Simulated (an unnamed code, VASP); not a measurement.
# PtS2 in two plane-wave programs, part 2 of 2

Wanted: the spread between two codes on one cell, functional and k mesh. Of the first pair: The cell is taken from a series of runs on this material, whose earlier steps may have relaxed, scaled, displaced or heated it; both programs get it as it stands.

VASP 6.6.1 and the unnamed code.

So far. Step 3 (VASP: single point, PBE, pair 1): The run ends at a pressure of -3.18 GPa, with forces up to 1.6 eV/Å. Step 6 (VASP: single point, PBE, start cell, pair 2): The run ends at a pressure of 0.78 GPa, with forces up to 0.22 eV/Å.

### 8. Other set-ups

Further runs change the set-up of one program: the unnamed code's method, potentials or start, or VASP's data sets, cutoff or form of LDA. The table gives that difference for each run.

| run | r.m.s. force difference (meV/Å) |
| --- | --- |
| as above | 19 |
| VASP with the data sets Pt_sv_GW and S and a cutoff of 430 eV | 7.2 |

### 9. The unnamed code: relaxation, PBE

The two programs are compared at the cell with which this relaxation starts, whose forces are those of its first step.

The structure compared here is the start of the unnamed-code relaxation; VASP solves that cell, so the two are compared at the walk's first step.

Input file input.yaml:

```yaml
crystal:
  lattice:
    - [3.4503864822, 0.0, 0.0]
    - [-1.7251932411, 2.9881223465, 0.0]
    - [0.0, 0.0, 30.0]
  atoms:
    - { symbol: Pt, position: [0.3333333333, 0.6666666667, 0.3333333333] }
    - { symbol: S, position: [0.6666666667, 0.3333333333, 0.3796361141] }
    - { symbol: S, position: [0.6666666667, 0.3333333333, 0.2870305526] }
  periodic: [true, true, false]
kpoints:
  mp_grid: { grid: [15, 15, 1] }
hamiltonian:
  xc: pbe
  pseudopotentials: { kind: paw, paw: { folder: soft_1 } }
scf:
  occupations: { method: methfessel_paxton, width: 0.2 }
output:
  forces: true
  stress: true
  eigenvalues: true
relax:
  adjacent_minimum: "off"
  f_tol: 0.001
  max_steps: 60
```

Launch:

```console
> dft run input.yaml --threads 4 --pin off --max-ram 16384MiB --backend cpu --events-out ev --progress --plain --runs-dir out
```

Numbers of over 12 decimals in the logs are rounded to 6 here.

The log of the run:

```text
[...]
Crystal: 3 atoms, lattice volume = 309.305 Å³
Basis set: ecut = 420 eV, 6005 PW (Γ), exchange–correlation on 48×48×432 points (8 copies of the dense FFT grid, shifted against one another)
Bands: 19, of which v1, the nominal top of the filled ones, is band 15 counted from 1 (14 counted from 0)
Symmetry: 12 space group operations
[...]
--- Relaxed structure (4 steps of the walk, 4 accepted, 0 SCFs on fresh bases) ---
  F+E_penalty+E_count = -14328.14366478 eV   max|allowed force component| = 2.534e-4 eV/Å
  cell:  # Å, volume = 309.3053 Å³
    - [3.450386, 0.0, 0.0]
    - [-1.725193, 2.988122, 0.0]
    - [0.0, 0.0, 30.0]
  atoms:
    - { symbol: Pt, position: [0.333333, 0.666667, 0.333333] }
    - { symbol: S, position: [0.666667, 0.333333, 0.380351] }
    - { symbol: S, position: [0.666667, 0.333333, 0.286315] }
[key lines of the parts left out:]
SCF converged after 3 iterations
Free energy (F): -14328.143665 eV
Fermi energy:    -5.208797 eV
P = ½ c Tr σ = 0.6964 N/m
```

Elapsed: 16 s, on 4 threads of Arm Neoverse V1, shared host; peak memory 0.62 GiB.

### 10. VASP: single point, PBE, start cell, pair 3

The same cell, functional, mesh and smearing now go to VASP, with its own data sets.

Input file INCAR:

```
SYSTEM = PtS2
PREC = Accurate
ENCUT = 400
EDIFF = 1E-06
NELM = 120
ISMEAR = 1
SIGMA = 0.2
LREAL = .FALSE.
ALGO = Normal
GGA = PE
NBANDS = 17
LASPH = .TRUE.
LORBIT = 11
LWAVE = .FALSE.
LCHARG = .FALSE.
ISIF = 2
LDIPOL = .TRUE.
IDIPOL = 3
DIPOL = 0.5 0.5 0.333
LVHAR = .TRUE.
GGA_COMPAT = .FALSE.
NELMDL = -8
KPAR = 2
```

Input file POSCAR:

```
PtS2
1.0
    3.4503864822      0.0000000000      0.0000000000
   -1.7251932411      2.9881223465      0.0000000000
    0.0000000000      0.0000000000     30.0000000000
Pt S
1 2
Direct
    0.3333334062      0.6666668125      0.3333333333
    0.6666667395      0.3333334792      0.3796360999
    0.6666667395      0.3333334792      0.2870305666
```

Input file KPOINTS:

```
Automatic mesh
0
Gamma
15 15 1
0 0 0
```

The projector-augmented-wave data sets are Pt and S (PBE family, release 64).

Launch:

```console
> mpirun -np 2 vasp_std
```

The log of the run:

```text
[... set-up lines as in an earlier step ...]
 entering main loop
       N       E                     dE             d eps       ncg     rms          rms(c)
DAV:   1     0.162153501035E+03    0.16215E+03   -0.62693E+03   918   0.748E+02
DAV:   2     0.416959912767E+01   -0.15798E+03   -0.14805E+03  1493   0.158E+02
DAV:   3    -0.142999806756E+02   -0.18470E+02   -0.18208E+02  1135   0.674E+01
DAV:   4    -0.146951073463E+02   -0.39513E+00   -0.38763E+00  1288   0.115E+01
[...]
DAV:  15    -0.136509580216E+02    0.97837E-05   -0.17865E-04  1173   0.102E-01    0.799E-02
DAV:  16    -0.136509512678E+02    0.67538E-05   -0.44411E-05  1242   0.491E-02    0.420E-02
DAV:  17    -0.136509505845E+02    0.68323E-06   -0.20753E-06  1080   0.859E-03
   1 F= -.13650951E+02 E0= -.13650376E+02  d E =-.172513E-02
```

Parts of OUTCAR (step 10):

```text
  Total        0.8713039      0.8713039      0.5758767      0.0000000      0.0000000      0.0000000
  in kB        4.5132863      4.5132863      2.9829966      0.0000000      0.0000000      0.0000000
  external PRESSURE =       4.0031897 kB  Pullay stress =       0.0000000 kB

 POSITION                                       TOTAL-FORCE (eV/Angst)
 -----------------------------------------------------------------------------------
     -0.00000      1.99208     10.00000         0.000000      0.000000      0.000000
      1.72519      0.99604     11.38908         0.000000     -0.000000      0.207654
      1.72519      0.99604      8.61092        -0.000000     -0.000000     -0.207654
 -----------------------------------------------------------------------------------
    total drift:                                0.000001     -0.000528      0.000182

  FREE ENERGIE OF THE ION-ELECTRON SYSTEM (eV)
  ---------------------------------------------------
  free  energy   TOTEN  =       -13.6509505845 eV

  energy  without entropy=      -13.6492254572  energy(sigma->0) =      -13.65037554

[... 1 part as in an earlier step ...]

[... 2 further parts left out ...]
[key lines of the parts left out:]
E-fermi :  -2.9948
```

The run ends at a pressure of 0.40 GPa, with forces up to 0.21 eV/Å.

### 11. Side by side

What differs besides the data sets and the points named for the pairs above, as far as they apply: the data sets hold 30 valence electrons in the unnamed code (on its PAW soft_1 files) and 22 in VASP. Total energies have different zeros and are not compared.

Forces (eV/Å; atoms numbered as in POSCAR):

| atom | unnamed code x, y, z | VASP x, y, z |
| --- | --- | --- |
| Pt1 | 0.000, 0.000, 0.000 | 0.000, 0.000, 0.000 |
| S2 | 0.000, 0.000, 0.250 | 0.000, 0.000, 0.208 |
| S3 | 0.000, 0.000, -0.250 | 0.000, 0.000, -0.208 |

The forces differ by 20 meV/Å r.m.s., which is 20.2 % of the r.m.s. force of 0.098 eV/Å (both taken over all components). Where the cell holds vacuum, a pressure given here is an average over it and none of the material.

### 12. Summary of results

```json
{
  "r.m.s. force difference (single point, PBE, pair 1)": "1.5 % of the r.m.s. force",
  "r.m.s. force difference (single point, PBE, start cell, pair 2)": "19 meV/Å",
  "r.m.s. force difference (single point, PBE, start cell, pair 3)": "20 meV/Å"
}
```

In words: The r.m.s. force difference is 20 meV/Å (single point, PBE, start cell, pair 3), beyond the 12 meV/Å picked in this series as the mark of a large difference. The data sets hold unlike numbers of valence electrons (30 in the unnamed code and 22 in VASP), so part of the differences may come from the potentials. Single point, PBE, start cell, pair 2, VASP with the data sets Pt_sv_GW and S and a cutoff of 430 eV: r.m.s. force difference goes from 19 to 7.2 meV/Å. What causes the difference of the single point, PBE, start cell, pair 3 pair stays open here. 12 further pairs of this series are not shown here. Such differences can come from data sets, numerical settings and the points named under the comparisons, not from the functional's error against experiment.

[Lines on the potential files, build, host, timing and source positions are cut from VASP's logs without a mark.]

[Logs are printed without paths, hosts, clocks, repeated set-up lines and the standing remarks that a program may print on its own settings, such as how far it seeks lower states.]

[Hosts, paths, dates, database ids (printed as entryN), source tags and the programs' standing remarks are cut or masked in the printed files.]

[VASP runs that did not converge can be left out without a line of their own.]
